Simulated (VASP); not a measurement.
Method: PBE GGA, VASP's PBE PAW potentials (set 64) (plane waves; VASP). Each cell was relaxed at this level.

**Question.** Which of these has an unstable (imaginary) mode at Γ?
A. Si, Fd-3m (227)
B. Cr, Im-3m (229)
C. CaSe, Fm-3m (225)
D. PbO2, P4_2/mnm (136)

**Answer.** D, PbO2, P4_2/mnm (136). Its optical Γ-point modes are 60i, 84, 129 (×2), 164 (×2), 250, 351 (×2), 355, 438, 453 (×2), 481, 583 cm⁻¹. This is a result of PBE on a 5×5×7 k-mesh, where the gap nearly closes (0.03 eV) and a soft mode can depend on the mesh. Real PbO2 does exist in this rutile structure at ambient conditions.
